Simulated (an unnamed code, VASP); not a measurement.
# LiTa (LiTa in the B2 ordering) in two plane-wave programs, part 2 of 2

One calculation is typed for both programs; each brings its own data sets. How far apart do they land? The cell is generated by rule, not measured, and may not be a known phase. The cell is taken from a series of runs on this material, whose earlier steps may have relaxed, scaled, displaced or heated it; both programs get it as it stands.

VASP 6.6.1 and the unnamed code.

So far: The structure; the unnamed code: relaxation of cell and atoms, PBE; VASP: relaxation of cell and atoms, PBE.

## 3. VASP: relaxation of cell and atoms, PBE (continued)

Level of this step: VASP Kohn-Sham DFT of a periodic cell, PBE, VASP PAW PBE potentials, recommended; plane waves and PAW (Li_sv, Ta_pv); invented cell (VASP).

Numbers of over 12 decimals in the logs are rounded to 6 here.

From OUTCAR (step 3):

```text
 ion  position               nearest neighbor table
   1  0.000  0.000  0.000-   2 2.95   2 2.95   2 2.95   2 2.95   2 2.95   2 2.95   2 2.95   2 2.95

   2  0.500  0.500  0.500-   1 2.95   1 2.95   1 2.95   1 2.95   1 2.95   1 2.95   1 2.95   1 2.95

----------------------------------------------------------------------------------------

  volume of cell :      39.3866

  direct lattice vectors                    reciprocal lattice vectors
     3.402380000  0.000000000  0.000000000     0.293911909  0.000000000  0.000000000
     0.000000000  3.402380000  0.000000000     0.000000000  0.293911909  0.000000000
     0.000000000  0.000000000  3.402380000     0.000000000  0.000000000  0.293911909

 Following reciprocal coordinates:
            Coordinates               Weight
  0.000000  0.000000  0.000000      1.000000
  0.166667  0.000000  0.000000      6.000000
  0.333333  0.000000  0.000000      6.000000
  0.500000  0.000000  0.000000      3.000000
  0.166667  0.166667  0.000000     12.000000
  0.333333  0.166667  0.000000     24.000000
  0.500000  0.166667  0.000000     12.000000
  0.333333  0.333333  0.000000     12.000000
  0.500000  0.333333  0.000000     12.000000
  0.500000  0.500000  0.000000      3.000000
  0.166667  0.166667  0.166667      8.000000
  0.333333  0.166667  0.166667     24.000000
  0.500000  0.166667  0.166667     12.000000
  0.333333  0.333333  0.166667     24.000000
  0.500000  0.333333  0.166667     24.000000
  0.500000  0.500000  0.166667      6.000000
  0.333333  0.333333  0.333333      8.000000
  0.500000  0.333333  0.333333     12.000000
  0.500000  0.500000  0.333333      6.000000
  0.500000  0.500000  0.500000      1.000000
   k-points           NKPTS =     20   k-points in BZ     NKDIM =     20   number of bands    NBANDS=     11
   number of dos      NEDOS =    301   number of ions     NIONS =      2
   total plane-waves  NPLWV =  21952
   dimension x,y,z NGX =    28 NGY =   28 NGZ =   28
   dimension x,y,z NGXF=    56 NGYF=   56 NGZF=   56
[...]
band No.  band energies     occupation
      1     -40.1215      2.00000
      2     -30.3207      2.00000
      3     -29.9282      2.00000
      4     -29.9282      2.00000
      5      -0.4275      2.00000
      6       3.1017      2.00000
      7       3.6619      2.00000
      8       5.1950      0.00000
      9       5.1950      0.00000
     10       8.1809      0.00000
     11       9.9749      0.00000

 k-point     5 :       0.1667    0.1667    0.0000
  band No.  band energies     occupation
      1     -40.1231      2.00000
      2     -30.0454      2.00000
      3     -30.0441      2.00000
      4     -29.9447      2.00000
      5      -1.3340      2.00000
      6       2.7460      2.00000
      7       2.9051      2.00000
      8       5.9965      0.00000
      9       6.7969      0.00000
     10       7.3550      0.00000
     11      11.1829      0.00000

 k-point     6 :       0.3333    0.1667    0.0000
  band No.  band energies     occupation
      1     -40.1204      2.00000
      2     -30.2246      2.00000
      3     -30.0283      2.00000
      4     -29.9285      2.00000
      5      -0.3300      2.00000
      6       3.0729      2.00000
      7       3.4099      2.00000
      8       5.1044      0.00000
      9       5.8224      0.00000
     10       7.3903      0.00000
     11      10.2622      0.00000

 k-point     7 :       0.5000    0.1667    0.0000
  band No.  band energies     occupation
      1     -40.1190      2.00000
      2     -30.3125      2.00000
      3     -30.0201      2.00000
      4     -29.9204      2.00000
      5       0.2164      2.00000
      6       3.0191      2.00000
      7       3.5141      2.00000
      8       5.2351      0.00000
      9       5.3747      0.00000
     10       7.4999      0.00000
     11       9.9734      0.00000

------------------------ aborting loop because EDIFF is reached ----------------------------------------

  FORCE on cell =-STRESS in cart. coord.  units (eV):
  Direction    XX          YY          ZZ          XY          YZ          ZX
  --------------------------------------------------------------------------------------
  augment    36.52213    36.52213    36.52213    -0.00000     0.00000     0.00000
  -------------------------------------------------------------------------------------
  Total        0.0210811      0.0210811      0.0210811     -0.0000000     -0.0000000      0.0000000
  in kB        1.1299209      1.1299209      1.1299209     -0.0000000     -0.0000000      0.0000000
  external PRESSURE =       1.1299209 kB  Pullay stress =       0.0000000 kB

 VOLUME and BASIS-vectors are now :
 -----------------------------------------------------------------------------
  energy-cutoff  :      600.00
  volume of cell :       29.89
      direct lattice vectors                 reciprocal lattice vectors
     3.103503498  0.000000000 -0.000000000     0.322216489 -0.000000000 -0.000000000
     0.000000000  3.103503498  0.000000000    -0.000000000  0.322216489 -0.000000000
     0.000000000  0.000000000  3.103503498     0.000000000 -0.000000000  0.322216489

 POSITION                                       TOTAL-FORCE (eV/Angst)
 -----------------------------------------------------------------------------------
      0.00000      0.00000      0.00000        -0.000000     -0.000000      0.000000
      1.55175      1.55175      1.55175         0.000000      0.000000      0.000000
 -----------------------------------------------------------------------------------
    total drift:                                0.000000      0.000000      0.000000

  FREE ENERGIE OF THE ION-ELECTRON SYSTEM (eV)
  ---------------------------------------------------
  free  energy   TOTEN  =       -12.4363680735 eV

  energy  without entropy=      -12.4337767806  energy(sigma->0) =      -12.43507243

 reached required accuracy - stopping structural energy minimisation

[... 13 further parts left out ...]
```

CONTCAR:

```
LiTa
   1.00000000000000
     3.1035034975063058    0.0000000000000000   -0.0000000000000000
     0.0000000000000000    3.1035034975063058    0.0000000000000000
     0.0000000000000000    0.0000000000000000    3.1035034975063058
  Li              Ta
     1     1
Direct
     0.0000000000000000    0.0000000000000000    0.0000000000000000
     0.5000000000000000    0.5000000000000000    0.5000000000000000
```

## 4. Side by side

Known differences besides the potentials themselves: the data sets hold 16 valence electrons in the unnamed code (on its PAW soft_1 files) and 14 in VASP; the cutoff is 420 eV in the unnamed code and 600 eV in VASP; the unnamed code adds a Pulay correction to the stress that steers its cell, VASP none. Total energies have different zeros and are not compared.

Compared:

| quantity | unnamed code | VASP | difference |
| --- | --- | --- | --- |
| volume (Å³) | 29.98 | 29.89 | +0.29 % |
| edge a after relaxation, in the typed setting (Å) | 3.107 | 3.103 | +0.10 % |

## 5. Outcome

```
difference in volume (relaxation of cell and atoms, PBE) : 0.29 %
```

The difference in volume is 0.29 % (relaxation of cell and atoms, PBE), within the 1.2 % picked in this series as the mark of a large difference, as far as the stopping tolerances let one tell. The data sets hold unlike numbers of valence electrons (16 in the unnamed code and 14 in VASP), so part of the differences may come from the potentials. How closely two codes agree says nothing of how well the functional describes the real material.

What the underlying runs cost (cell relaxation, PBE, LiTa, 2 atoms, k-mesh 6×6×6), on shared hosts:

| program | cutoff | hardware | wall time |
| --- | --- | --- | --- |
| VASP | 600 eV | 1 MPI rank of an x86-64 processor (model not recorded) | not given |
| unnamed code | 420 eV | 4 threads of Arm Neoverse V1 | 1.7 s |

[Lines on the potential files, build, host, timing and source positions are cut from VASP's logs without a mark.]

[Logs are printed without paths, hosts, clocks, repeated set-up lines and the standing remarks that a program may print on its own settings, such as how far it seeks lower states.]

[Hosts, paths, dates, database ids (printed as entryN), source tags and the programs' standing remarks are cut or masked in the printed files.]

[VASP runs that did not converge can be left out without a line of their own.]
